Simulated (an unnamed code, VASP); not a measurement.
## Al2PtSe4S (1T-PtSSe under alpha-Al2Se3 ferroelectric layer, AA'): VASP beside the unnamed code

One calculation is typed for both programs; each brings its own data sets. How far apart do they land? Of the first pair: The structure shown is the start of the unnamed-code relaxation below; VASP solves that cell, so the two are compared at the walk's first step.

Program: the unnamed code. Level of theory: plane waves, with VASP 6.6.1 beside it; PBE with D3(BJ). Results are calculated unless marked as measured.

## 1. The structure

The cell holds 8 atoms: 4 Se, 1 Pt, 1 S and 2 Al. Cell: a = 3.725 Å, b = 3.725 Å, c = 54.585 Å, α = 90.0°, β = 90.0°, γ = 120.0°. Vacuum lies along c.

## 2. The unnamed code: relaxation, PBE with D3(BJ)

The unnamed code runs on its default PAW (the set named soft_2) files.

The two programs are compared at the cell with which this relaxation starts, whose forces are those of its first step.

Input file input.yaml:

```yaml
crystal:
  lattice:
    - [3.725, 0.0, 0.0]
    - [-1.8625, 3.2259446291, 0.0]
    - [0.0, 0.0, 54.5845261088]
  atoms:
    - { symbol: Se, position: [0.6666666667, 0.3333333333, 0.3920525014] }
    - { symbol: Pt, position: [0.0, 0.0, 0.4145493617] }
    - { symbol: S, position: [0.3333333333, 0.6666666667, 0.430935456] }
    - { symbol: Se, position: [0.3333333333, 0.6666666667, 0.4868120975] }
    - { symbol: Al, position: [0.0, 0.0, 0.5100785243] }
    - { symbol: Se, position: [0.0, 0.0, 0.5542302312] }
    - { symbol: Al, position: [0.6666666667, 0.3333333333, 0.5850472356] }
    - { symbol: Se, position: [0.3333333333, 0.6666666667, 0.6079474986] }
  periodic: [true, true, false]
kpoints:
  mp_grid: { grid: [12, 12, 1] }
hamiltonian:
  xc: pbe
  dispersion: d3bj
scf:
  occupations: { method: fermi_dirac, width: 0.05 }
  convergence: { dr2_threshold: 1.0e-09 }
relax:
  f_tol: 0.004
  max_steps: 90
  cell: {}
output:
  write_potential: true
  write_density: true
  volumetric_format: npy
```

Launch:

```console
> dft run input.yaml --threads 4 --pin off --max-ram 8192MiB --backend cpu --events-out ev --progress --plain --runs-dir out
```

Numbers of over 12 decimals in the logs are rounded to 6 here.

The log of the run:

```text
Warning: relax.cell: scf.convergence.dr2_threshold = 1e-9 eV is looser than the 1.68575226957e-10 eV advised for a relaxation that steers and ends on the stress (1e-10 eV for each atom of the cell: 8, times the square of relax.cell.stress_2d_tol = 0.05 N/m over 21.8 Å (the atoms' height at the walk's start and 5 Å past either face), 2.295e-2 GPa, over a crystal's default 0.05). What an SCF threshold leaves in a stress goes as its square root, and in the free energy as the threshold itself, and one threshold admits the most on a small cell: [figures from the program's tests cut] Set scf.convergence.dr2_threshold to 1.68575226957e-10 eV or tighter. [rest of the remark cut]
Engine: dft, x86_64-unknown-linux-gnu
Pseudopotentials: kind: paw
Pseudopotential: Se, paw, valence charge 16, recommended cutoff 420 eV (normal), Se.paw
Pseudopotential: Pt, paw, valence charge 18, recommended cutoff 420 eV (normal), Pt.paw
Pseudopotential: S, paw, valence charge 6, recommended cutoff 420 eV (normal), S.paw
Pseudopotential: Al, paw, valence charge 3, recommended cutoff 420 eV (normal), Al.paw
Functional definition: PBE
  parameter kappa = 0.804
  parameter beta = 0.066725
  exchange = pbe_x(kappa = kappa, mu = beta*pi^2/3)
  correlation = pbe_c(beta = beta)
Crystal: 8 atoms, lattice volume = 655.923 Å³
Basis set: ecut = 420 eV, 12891 PW (Γ), exchange–correlation on 50×50×750 points (8 copies of the dense FFT grid, shifted against one another)
Bands: 57, of which v1, the nominal top of the filled ones, is band 47 counted from 1 (46 counted from 0)
Symmetry: 6 space group operations
Space group: P3m1 (ITA 156), of the structure as read, at distance tolerance 8.7e-5 Å
k-points: 19 of 144 (time reversal used)
Non-local potential: Se, projectors of the file, l = 0: 2, l = 1: 2, l = 2: 3, l = 3: 1
Non-local potential: Pt, projectors of the file, l = 0: 3, l = 1: 2, l = 2: 2, l = 3: 1
Non-local potential: S, projectors of the file, l = 0: 2, l = 1: 2, l = 2: 2
Non-local potential: Al, projectors of the file, l = 0: 2, l = 1: 2, l = 2: 1
PAW form: soft (Blöchl's): semilocal exchange-correlation on the pseudo side does not see the compensation charge
PAW one-centre angular grid: Se, 590 points (default); XC on 64 Gauss nodes
PAW one-centre angular grid: Pt, 590 points (default); XC on 64 Gauss nodes
PAW one-centre angular grid: S, 110 points (default); XC on 64 Gauss nodes
PAW one-centre angular grid: Al, 110 points (default); XC on 64 Gauss nodes
Initial density: superposition of atomic densities (neutral atoms: chi_scale 0, normalization atom), corrected by the library's trained network
Initial wavefunctions: pseudopotential atomic-orbital guess
Functional: x = pbe(κ = 0.804, μ = 0.219515), c = pbe(β = 0.066725)
SCF iter   1: F=—  HF=-36383.308235 eV  |F-HF|=—  |Δ(HF+E_count)|=         —  Δρ=2.10e-3  dr2=7.91e-1  ethr=1.77e-3  ⟨swp⟩=15.3  Hψ=6762  notcnv=0  defer=21
preconditioner: auto → Resta (q_TF=auto, 1.974 Å⁻¹)  ε∞=2.1  [insulator: Δε(μ)=0.883 eV  Ē_g=9.481 eV  σ=0.050 eV  W_gap=1.00  n_scr=64 (ndim 8)  ℏωp=9.8 eV  f_vac=0.718  D(μ)=0.00/eV (n_scr^D=0)  ε∞_Penn≈2.1  vacuum switching on, ρ_ref=6.5e-3 e/Å³]
SCF iter   2: F=—  HF=-36385.211093 eV  |F-HF|=—  |Δ(HF+E_count)|=    1.90e0  Δρ=2.76e-2  dr2=3.49e2  ethr=8.42e-4  ⟨swp⟩=5.2  Hψ=1952  notcnv=0  defer=60  recentre
preconditioner: auto → LDOS  [metal: Δε(μ)=0.045 eV  Ē_g=9.425 eV  σ=0.050 eV  W_gap=0.22  n_scr=64 (ndim 8)  ℏωp=9.8 eV  f_vac=0.718  D(μ)=6.48/eV (n_scr^D=22)  β→1.0]
SCF iter   3: F=—  HF=-36383.299733 eV  |F-HF|=—  |Δ(HF+E_count)|=    1.91e0  Δρ=1.73e-3  dr2=6.71e-1  ethr=8.42e-4  ⟨swp⟩=4.3  Hψ=1755  notcnv=0  defer=51
SCF iter   4: F=—  HF=-36383.278954 eV  |F-HF|=—  |Δ(HF+E_count)|=   2.08e-2  Δρ=1.37e-3  dr2=4.59e-1  ethr=7.14e-4  ⟨swp⟩=1.5  Hψ=1325  notcnv=0  defer=55
SCF iter   5: F=—  HF=-36383.261998 eV  |F-HF|=—  |Δ(HF+E_count)|=   1.70e-2  Δρ=1.00e-3  dr2=2.86e-1  ethr=4.89e-4  ⟨swp⟩=2.6  Hψ=1268  notcnv=0  defer=60
SCF iter   6: F=—  HF=-36383.256169 eV  |F-HF|=—  |Δ(HF+E_count)|=   5.83e-3  Δρ=7.90e-4  dr2=2.19e-1  ethr=3.04e-4  ⟨swp⟩=1.8  Hψ=1315  notcnv=0  defer=80
SCF iter   7: F=—  HF=-36383.252724 eV  |F-HF|=—  |Δ(HF+E_count)|=   3.44e-3  Δρ=7.00e-4  dr2=1.91e-1  ethr=2.33e-4  ⟨swp⟩=1.7  Hψ=1150  notcnv=0  defer=84
[...]
SCF iter   2: F=—  HF=-36383.905490 eV  |F-HF|=—  |Δ(HF+E_count)|=   8.26e-6  Δρ=3.07e-6  dr2=1.37e-7  ethr=1.72e-10  ⟨swp⟩=5.1  Hψ=3620  notcnv=0
SCF iter   3: F=—  HF=-36383.905490 eV  |F-HF|=—  |Δ(HF+E_count)|=   3.56e-8  Δρ=1.61e-6  dr2=9.55e-8  ethr=1.45e-10  ⟨swp⟩=3.0  Hψ=2250  notcnv=0
SCF iter   4: F=—  HF=-36383.905490 eV  |F-HF|=—  |Δ(HF+E_count)|=   1.06e-8  Δρ=6.37e-7  dr2=8.26e-9  ethr=1.02e-10  ⟨swp⟩=3.0  Hψ=1706  notcnv=0
SCF iter   5: F=—  HF=-36383.905490 eV  |F-HF|=—  |Δ(HF+E_count)|=  8.29e-10  Δρ=2.97e-7  dr2=3.09e-9  ethr=8.79e-12  ⟨swp⟩=3.3  Hψ=2034  notcnv=0
SCF iter   6: F=-36383.905490 eV  HF=-36383.905490 eV  |F-HF|=4.07e-10  |Δ(HF+E_count)|=  8.73e-11  Δρ=1.16e-7  dr2=2.31e-10  ethr=1.06e-12  ⟨swp⟩=16.3  Hψ=8927  notcnv=0
SCF 10 converged in 6 iterations: F = -36383.905490 eV  dr2 = 2.31e-10
relax step  10: F+E_penalty+E_count = -36383.90548985 eV  Δ(F+E_penalty+E_count) = +5.068e-4 eV  max|allowed force component| = 6.101e-4 eV/Å  Δτ_max = 0.0000 Å  P = -0.001 N/m  Ω = 643.516 Å³  fix = [c, alpha, beta]  reactions: c -0.000 N/m  stress off target by 1.10e-3 N/m on what of the cell is left free  SCF on the basis re-selected at this cell (its energy is not comparable with the rows above)  (6 SCF iters)
basis re-selected at this cell: Δ(F+E_penalty+E_count) = +5.068e-4 eV, ΔP = -0.005 N/m vs the last step (what re-selecting the basis moved, of the pressure what is left beyond the Pulay correction that the steps carried, after the strain that the cell walked since its last selection, with what the two solves' SCF thresholds leave and, on support functions, any second-order correction that the steps lacked; it is no m [...]
WARN: The output density's exchange-correlation potential varies sharply where the density is thin. Do not read a vacuum level from v_tot or v_xc, or from such a field of the output density. On a cell that repeats whose density bears no net charge and no dipole along the vacuum's axis use v_es (v_loc + v_h of the components); under efield.dipole_correction with no amplitude use v_es + v_field, which holds any externa [...]
SCF converged after 6 iterations
Free energy (F): -36383.905490 eV
Harris-Foulkes:  -36383.905490 eV  (|F-HF|=4.07e-10)
Internal energy: -36383.899502 eV  (E = F + TS)
E sigma→0 (E₀):  -36383.902496 eV
Entropy (-TS):   -0.005988 eV (-0.748 meV/atom)
Fermi energy:    -5.208137 eV
--- Per-component energies (eV) ---
  E_band       = -3186.422535
  E_kinetic    = 1266.583769
  E_local      = -579986.675412  (includes V_loc(G=0)·N_el)
  E_nonlocal   = -2136.661920
  E_hartree    = 288968.098299
  E_xc         = -856.646456
  E_vxc        = -842.817983  (∫ρ·V_xc dr)
  E_paw        = -18632.823000  (= ΣΔE_a)
  E_vpaw       = 576.958304  (= ΣTr[D̂ρ^β])
  E_aug_tail   = -0.002151  (compensation charges beyond the density's cutoff)
  E_ewald      = 274996.631489
  E_disp       = -2.404120  (pairwise vdW)
  E_smearing   = -0.005988  (= −TS)
  E_closure    = -0.000000  (closes the sum)
  Σ components = -36383.905490   (vs F -36383.905490, Δ=0.00e0)
--- Forces (eV/Å), atoms counted from 1 ---
  atom   1  Se     0.00000000     0.00000000     0.00015578
  atom   2  Pt    -0.00000000    -0.00000000    -0.00012613
  atom   3  S     -0.00000000    -0.00000000     0.00036071
  atom   4  Se     0.00000000     0.00000000    -0.00051682
  atom   5  Al    -0.00000000    -0.00000000     0.00061023
  atom   6  Se     0.00000000     0.00000000    -0.00053987
  atom   7  Al     0.00000000     0.00000000     0.00012408
  atom   8  Se    -0.00000000    -0.00000000    -0.00006671
  max |Σ_I F_I| component: 1.28e-6 eV/Å
--- 2D stress c σ (N/m, compression-positive) ---
       -0.001096      -0.000000      -0.000000
       -0.000000      -0.001096      -0.000000
       -0.000000      -0.000000      -0.000000
  P = ½ c Tr σ = -0.0011 N/m
--- Band table (eV; the first three rows and the last of 19) ---
  k-point 0: bands = [... 43 lower, -5.8063, -5.8063, -5.3364, -5.3364, -3.6138, -3.6138, -3.2684, -2.1019, ... 6 higher]
  k-point 1: bands = [... 43 lower, -6.2501, -6.0019, -5.7178, -5.3050, -4.0645, -3.7271, -2.8495, -1.7446, ... 6 higher]
  k-point 2: bands = [... 43 lower, -6.4380, -6.3813, -6.2997, -5.3523, -4.8424, -3.9343, -2.4510, -1.8292, ... 6 higher]
  k-point 18: bands = [... 43 lower, -7.6602, -7.4836, -7.3254, -5.9223, -4.9319, -4.5141, -3.3693, -2.2499, ... 6 higher]
  the weakly bound empty levels are not read free of the cell's end (no_gap_told)
--- Relaxed structure (9 steps of the walk, 8 accepted, 1 SCFs on fresh bases) ---
  F+E_penalty+E_count = -36383.90548985 eV   max|allowed force component| = 6.101e-4 eV/Å   (the final SCF, on the basis selected at the relaxed cell)
  cell:  # Å, volume = 643.5159 Å³
    - [3.689602, 0, 0]
    - [-1.844801, 3.195289, 0]
    - [0, 0, 54.5845261088]
  atoms:
    - { symbol: Se, position: [0.666667, 0.333333, 0.382547] }
    - { symbol: Pt, position: [-2.0995836866114388e-17, -3.7365744464034354e-17, 0.406590] }
    - { symbol: S, position: [0.333333, 0.666667, 0.428214] }
    - { symbol: Se, position: [0.333333, 0.666667, 0.494244] }
    - { symbol: Al, position: [-1.6792014300649424e-17, -2.895809933310442e-17, 0.515546] }
    - { symbol: Se, position: [-1.7342574358527426e-17, -3.0059219448860425e-17, 0.557939] }
    - { symbol: Al, position: [0.666667, 0.333333, 0.586776] }
    - { symbol: Se, position: [0.333333, 0.666667, 0.609798] }
```

Elapsed: 6.8 min, on 4 threads of Intel Xeon at 2.50GHz (Skylake/Cascade Lake), shared host; peak memory 1.5 GiB.

(Continued in part 2 of 2.)

[Lines on the potential files, build, host, timing and source positions are cut from VASP's logs without a mark.]

[Logs are printed without paths, hosts, clocks, repeated set-up lines and the standing remarks that a program may print on its own settings, such as how far it seeks lower states.]

[Hosts, paths, dates, database ids (printed as entryN), source tags and the programs' standing remarks are cut or masked in the printed files.]

[VASP runs that did not converge can be left out without a line of their own.]
